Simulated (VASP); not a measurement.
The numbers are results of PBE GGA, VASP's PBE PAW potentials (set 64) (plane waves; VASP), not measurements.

VASP ran on this input.

File KPOINTS:
```
Automatic mesh
0
Gamma
6 6 6
0 0 0
```

INCAR:
```
SYSTEM=InAs
PREC=Accurate; ENCUT=400; LREAL=.FALSE.
LASPH=.TRUE.
EDIFF=1E-6; NELM=100; ALGO=Normal
LMAXMIX=4
ISMEAR=0; SIGMA=0.05
GGA=PE
IBRION=2; NSW=40; ISIF=2
EDIFFG=-0.01
LWAVE=.FALSE.; LCHARG=.FALSE.
```

**POSCAR**
```
InAs
1.0
  0.0000000000   3.0906000000   3.0906000000
  3.0906000000   0.0000000000   3.0906000000
  3.0906000000   3.0906000000   0.0000000000
In As
1 1
direct
 -0.0113246619   0.0113246619   0.0275027503
  0.2500000000   0.2500000000   0.2500000000
```

POTCAR, in this order: In_d As (PBE.64 set). Program: vasp_std.

Unless said otherwise, spin-orbit coupling is left out, though it shifts the bands of the heavy elements here.

Task: Estimate the energy per atom (σ→0), band gap (on the k-mesh).

Result: 
```json
{
  "energy per atom (σ→0)": "-3.851 eV/atom",
  "band gap (on the k-mesh)": "none (metal, semimetal or under 0.01 eV)"
}
```

File OSZICAR:
```
...
DAV:   1    -0.770220102953E+01   -0.52066E-06   -0.17788E-04  3467   0.953E-02    0.265E-03
DAV:   2    -0.770220146677E+01   -0.43724E-06   -0.41922E-06  2673   0.224E-02
   7 F= -.77022015E+01 E0= -.77020239E+01  d E =-.951915E-03
       N       E                     dE             d eps       ncg     rms          rms(c)
DAV:   1    -0.770220889125E+01   -0.78617E-05   -0.47258E-03  3257   0.490E-01    0.156E-02
DAV:   2    -0.770221906664E+01   -0.10175E-04   -0.10451E-04  4231   0.105E-01    0.458E-03
DAV:   3    -0.770221911509E+01   -0.48451E-07   -0.74488E-07  2268   0.864E-03
   8 F= -.77022191E+01 E0= -.77020406E+01  d E =-.176483E-04
```

The compound is InAs in the zinc blende structure. In the starting cell atoms are displaced from their ideal sites. This run relaxes the ions in a fixed cell.
